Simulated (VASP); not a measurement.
Ab initio molecular dynamics of Ge, 16 atoms on a 1×1×1 Γ-centred mesh, 50 steps of 1.5 fs from the perfect lattice with velocities for 500 K (Nosé-Hoover thermostat). Calculation: PBE GGA, VASP's PBE PAW potentials (set 64) (plane waves; VASP 6.6.1).

Last frame:

```
Ge
1.0
    0.00000     5.65800     5.65800
    5.65800     0.00000     5.65800
    5.65800     5.65800     0.00000
Ge
16
Direct
  0.99604   0.99546   0.01220
  0.99148   0.97822   0.50657
  0.02732   0.47610   0.02156
  0.98651   0.46498   0.49832
  0.50585   0.00320   0.03209
  0.51155   0.99060   0.50628
  0.49883   0.52463   0.99110
  0.47325   0.50965   0.50933
  0.15052   0.12473   0.12112
  0.13885   0.10556   0.59693
  0.13736   0.61838   0.13338
  0.10564   0.62348   0.61440
  0.58564   0.16520   0.13037
  0.61998   0.15699   0.60572
  0.65245   0.62893   0.11060
  0.61873   0.63391   0.61003
```

**Question.** Give the radial distribution function of this frame (0.1 Å smoothing).

**Answer.** 
(r (Å), g(r)): (0.900, 0.00); (1.000, 0.00); (1.100, 0.00); (1.200, 0.00); (1.300, 0.00); (1.400, 0.00); (1.500, 0.00); (1.600, 0.00); (1.700, 0.00); (1.800, 0.00); (1.900, 0.00); (2.000, 0.02); (2.100, 0.19); (2.200, 0.94); (2.300, 2.33); (2.400, 3.21); (2.500, 2.60); (2.600, 1.45); (2.700, 0.78); (2.800, 0.38); (2.900, 0.11); (3.000, 0.02); (3.100, 0.00); (3.200, 0.00); (3.300, 0.00); (3.400, 0.02); (3.500, 0.13); (3.600, 0.40); (3.700, 0.90); (3.800, 1.68); (3.900, 2.47); (4.000, 2.79); (4.100, 2.53); (4.200, 1.83); (4.300, 1.22); (4.400, 1.07); (4.500, 1.31); (4.600, 1.64); (4.700, 1.73); (4.800, 1.45); (4.900, 0.99); (5.000, 0.62)
The highest peak lies at 2.40 Å.

Over the second half of the run the temperature averaged 473 K and the pressure 13.4 GPa; the conserved energy drifted by 0.1 meV/atom. The run is too short for converged averages, and the Γ point alone samples so small a cell crudely.

The cell is a supercell, built from Ge (diamond). Its lattice is the typed one, not relaxed at this level.
